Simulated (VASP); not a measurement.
# FeAs (Fm-3m) in VASP: single point with r2SCAN

Aim: the single point of FeAs with r2SCAN.

Program: VASP 6.6.1. These are calculated values, not measurements. Logs are shortened: lines on timing, memory, paths and dates and some standing lists are left out, and cuts for length are marked.

## (1) The cell of the first run

It takes space group Fm-3m (No. 225, cubic). Conventional cell: a = 5.261 Å, b = 5.261 Å, c = 5.261 Å, α = 90.00°, β = 90.00°, γ = 90.00°. Fe (site symmetry m-3m) has 6 As at 2.63 Å within 3.5 Å. Within 3.5 Å of As (site symmetry m-3m) lie 6 Fe at 2.63 Å.

## (2) Single point, r2SCAN

File POSCAR:

```
FeAs
1.0
    0.0000000000      2.6303730000      2.6303730000
    2.6303730000      0.0000000000      2.6303730000
    2.6303730000      2.6303730000      0.0000000000
Fe As
1 1
Direct
    0.0000000000      0.0000000000      0.0000000000
    0.5000000000      0.5000000000      0.5000000000
```

File INCAR.step1:

```
SYSTEM = FeAs
PREC = Accurate ; ENCUT = 660
ISMEAR = -1 ; SIGMA = 0.1
LREAL = .FALSE. ; LASPH = .TRUE.
NELM = 120 ; NBANDS = 14
GGA = PE ; ALGO = Normal
EDIFF = 1E-5 ; LWAVE = .TRUE.
LCHARG = .FALSE. ; GGA_COMPAT = .FALSE.
```

File INCAR.step2:

```
SYSTEM = FeAs
PREC = Accurate ; ENCUT = 660
EDIFF = 1E-6 ; ISMEAR = -1
SIGMA = 0.1 ; LREAL = .FALSE.
LASPH = .TRUE. ; NELM = 120
ALGO = Normal ; ISIF = 2
LWAVE = .FALSE. ; LCHARG = .TRUE.
METAGGA = R2SCAN ; LMIXTAU = .TRUE.
LELF = .TRUE. ; LVHAR = .TRUE.
NBANDS = 14 ; ISTART = 1
GGA_COMPAT = .FALSE.
```

File KPOINTS:

```
Automatic mesh
0
G
  11 11 11
  0 0 0
```

Potentials or basis: VASP PAW PBE potentials, release 64 (Fe, As).

Launch:

```console
cat potpaw_PBE.64/Fe/POTCAR potpaw_PBE.64/As/POTCAR > POTCAR
cp INCAR.step1 INCAR
mpirun -np 1 vasp_std > vasp.out
cp INCAR.step2 INCAR
mpirun -np 1 vasp_std > vasp.out
```

OUTCAR:

```text
SYSTEM = FeAs
   PREC = Accurate
   ENCUT = 660
   EDIFF = 1E-6
   ISMEAR = -1
   LREAL = .FALSE.
   LASPH = .TRUE.
   NELM = 120
   ISIF = 2
   METAGGA = R2SCAN
   ISTART = 1

 ion  position               nearest neighbor table
   1  0.000  0.000  0.000-   2 2.63   2 2.63   2 2.63   2 2.63   2 2.63   2 2.63
   2  0.500  0.500  0.500-   1 2.63   1 2.63   1 2.63   1 2.63   1 2.63   1 2.63

  LATTYP: Found a face centered cubic cell.
 ALAT       =     5.2607460000

  Lattice vectors:

 A1 = (   0.0000000000,   2.6303730000,   2.6303730000)
 A2 = (   2.6303730000,   0.0000000000,   2.6303730000)
 A3 = (   2.6303730000,   2.6303730000,   0.0000000000)

Analysis of symmetry for initial positions (statically):
=====================================================================
 Subroutine PRICEL returns:
 Original cell was already a primitive cell.

 Routine SETGRP: Setting up the symmetry group for a
 face centered cubic supercell.

 Subroutine GETGRP returns: Found 48 space group operations
 (whereof 48 operations were pure point group operations)
 out of a pool of 48 trial point group operations.

The static configuration has the point symmetry O_h .

Analysis of symmetry for dynamics (positions and initial velocities):
=====================================================================
 Subroutine PRICEL returns:
 Original cell was already a primitive cell.

 Routine SETGRP: Setting up the symmetry group for a
 face centered cubic supercell.

 Subroutine GETGRP returns: Found 48 space group operations
 (whereof 48 operations were pure point group operations)
 out of a pool of 48 trial point group operations.

The dynamic configuration has the point symmetry O_h .

 Subroutine INISYM returns: Found 48 space group operations
 (whereof 48 operations are pure point group operations),
 and found     1 'primitive' translations

----------------------------------------------------------------------------------------

                                     Primitive cell

  volume of cell :      36.3984

  direct lattice vectors                    reciprocal lattice vectors
     0.000000000  2.630373000  2.630373000    -0.190087109  0.190087109  0.190087109
     2.630373000  0.000000000  2.630373000     0.190087109 -0.190087109  0.190087109
     2.630373000  2.630373000  0.000000000     0.190087109  0.190087109 -0.190087109

  length of vectors
     3.719909171  3.719909171  3.719909171     0.329240531  0.329240531  0.329240531

[... 88 lines left out ...]
   POTIM  = 0.5000    time-step for ionic-motion
   TEBEG  =    0.0;   TEEND  =   0.0 temperature during run
   PSTRESS=    0.0 pullay stress
   NELECT =      13.0000    total number of electrons
   NUPDOWN=      -1.0000    fix difference up-down
   EMIN   =  10.00;   EMAX   =-10.00  energy-range for DOS
   EFERMI =   0.00;   METHOD = LEGACY
   ISMEAR =    -1;   SIGMA  =   0.10  broadening in eV -4-tet -1-fermi 0-gaus
   EFERMI_NEDOS =   21; number of points for ismear=-14 and -15
   IALGO  =     38    algorithm
   IMIX   =      4    mixing-type and parameters
     AMIX     =   0.40;   BMIX     =  1.00
     AMIX_MAG =   1.60;   BMIX_MAG =  1.00
  volume/ion in A,a.u.               =      18.20       122.81
  Fermi-wavevector in a.u.,A,eV,Ry     =   1.161525  2.194964 18.356173  1.349141
  Thomas-Fermi vector in A             =   2.298096
   LORBIT       =      0    0 simple, 1 ext, 2 COOP (PROOUT), +10 PAW based schemes
   METAGGA = R2SCAN    functional components
   LHFCALC =     F    Hartree Fock is set to
   AEXX    =    0.0000 exact exchange contribution
   IVDW    =     0    specifies the selected vdW correction
   LEPSILON=     F    determine dielectric tensor
   LRPA    =     F    only Hartree local field effects (RPA)
 non-spin polarized calculation
  energy-cutoff  :      660.00
  volume of cell :       36.40
 maximum number of plane-waves:      1412
   NGX = 15   NGY = 15   NGZ = 15

 number of electron      13.0000003 magnetization

 Free energy of the ion-electron system (eV)
  ---------------------------------------------------
  ext. energy  EPLUGINS =         0.00000000
  ---------------------------------------------------
  free energy    TOTEN  =       -27.20275919 eV

  energy without entropy =      -27.05903386  energy(sigma->0) =      -27.13089652

 E-fermi :   4.0339     XC(G=0): -11.2373

 val. band max:        4.0320511495   @ k =  -0.3636   0.2727   0.0000
 cond. band min:       4.0524795568   @ k =   0.3636   0.1818   0.0000
 fundamental gap:      0.0204284073
 Fermi energy:         4.0339499210

 k-point     1 :       0.0000    0.0000    0.0000
  band No.  band energies     occupation
      1      -8.7096      2.00000
      2       3.0807      1.99986
      3       3.0807      1.99986
      4       3.0807      1.99986
      5       3.5211      1.98822
      6       3.5211      1.98822
      7       5.2852      0.00001
      8       5.2852      0.00001
      9       5.2852      0.00001
     10       9.7532      0.00000
     11      14.6360      0.00000
     12      14.6360      0.00000
     13      14.6360      0.00000
     14      15.9398      0.00000
[... 377 lines left out ...]
      1      -7.6497      2.00000
      2       0.7209      2.00000
      3       1.9376      2.00000
      4       2.1231      2.00000
      5       3.3174      1.99846
      6       3.6539      1.95625
      7       4.4196      0.04142
      8       4.8142      0.00082
      9       7.5479      0.00000
     10      11.3440      0.00000
     11      12.5869      0.00000
     12      13.0236      0.00000
     13      13.6292      0.00000
     14      15.5535      0.00000

 [... further k-points ...]

------------------------ aborting loop because EDIFF is reached ----------------------------------------

  FORCE on cell =-STRESS in cart. coord.  units (eV):
  Direction    XX          YY          ZZ          XY          YZ          ZX
  --------------------------------------------------------------------------------------
  -------------------------------------------------------------------------------------
  Total       -5.0728529     -5.0728529     -5.0728529      0.0000000      0.0000000      0.0000000
  in kB     -223.2959482   -223.2959482   -223.2959482      0.0000000      0.0000000      0.0000000
  external PRESSURE =    -223.2959482 kB  Pullay stress =       0.0000000 kB

 VOLUME and BASIS-vectors are now :
 -----------------------------------------------------------------------------
  energy-cutoff  :      660.00
  volume of cell :       36.40
      direct lattice vectors                 reciprocal lattice vectors
     0.000000000  2.630373000  2.630373000    -0.190087109  0.190087109  0.190087109
     2.630373000  0.000000000  2.630373000     0.190087109 -0.190087109  0.190087109
     2.630373000  2.630373000  0.000000000     0.190087109  0.190087109 -0.190087109

 POSITION                                       TOTAL-FORCE (eV/Angst)
 -----------------------------------------------------------------------------------
      0.00000      0.00000      0.00000         0.000000      0.000000     -0.000000
      2.63037      2.63037      2.63037         0.000000     -0.000000      0.000000
 -----------------------------------------------------------------------------------
    total drift:                                0.000000     -0.000000     -0.000000

  FREE ENERGIE OF THE ION-ELECTRON SYSTEM (eV)
  ---------------------------------------------------
  free  energy   TOTEN  =       -27.2027591887 eV

  energy  without entropy=      -27.0590338594  energy(sigma->0) =      -27.13089652
```

OSZICAR.step1:

```text
N       E                     dE             d eps       ncg     rms          rms(c)
DAV:   1     0.585143132724E+02    0.58514E+02   -0.63206E+03  1576   0.106E+03
DAV:   2    -0.943456613078E+01   -0.67949E+02   -0.62060E+02  1586   0.192E+02
DAV:   3    -0.130632572462E+02   -0.36287E+01   -0.35009E+01  2078   0.493E+01
DAV:   4    -0.131133306130E+02   -0.50073E-01   -0.50029E-01  1670   0.533E+00
DAV:   5    -0.131138506217E+02   -0.52001E-03   -0.51999E-03  2066   0.617E-01    0.110E+01
DAV:   6    -0.189198728275E+02   -0.58060E+01   -0.64671E+01  1724   0.850E+01    0.285E+01
DAV:   7    -0.116834008111E+02    0.72365E+01   -0.43329E+01  1850   0.678E+01    0.193E+00
DAV:   8    -0.116834164124E+02   -0.15601E-04   -0.35379E-01  1724   0.415E+00    0.870E-01
DAV:   9    -0.116817115933E+02    0.17048E-02   -0.17868E-02  2052   0.147E+00    0.305E-01
DAV:  10    -0.116822592126E+02   -0.54762E-03   -0.68832E-04  1866   0.240E-01    0.122E-01
DAV:  11    -0.116823265154E+02   -0.67303E-04   -0.25669E-04  2358   0.121E-01    0.319E-02
DAV:  12    -0.116823242238E+02    0.22917E-05   -0.10987E-05   886   0.369E-02
   1 F= -.11682324E+02 E0= -.11592926E+02  d E =-.178797E+00
```

Wall time 3.4 min (1 thread of Intel Xeon 8481C, shared host); peak memory 0.21 GiB.

Results:

```
Free energy            : -27.2028 eV
Pressure               : -22.3 GPa
Band gap on the k mesh : zero (an odd number of electrons rules out a gap without spin polarisation)
```

Caveat: the cell stands under tension; the PAW data sets were made with another functional, which shifts forces and pressure a little; an odd number of electrons without spin polarisation forces a metal; a magnetic or distorted state may lie lower; the run has no spin polarisation. Spin polarisation is off, so any magnetic state and its effect on volume and gap are missing.

The gap in the log of VASP goes by the Fermi energy; the results here count the filled bands.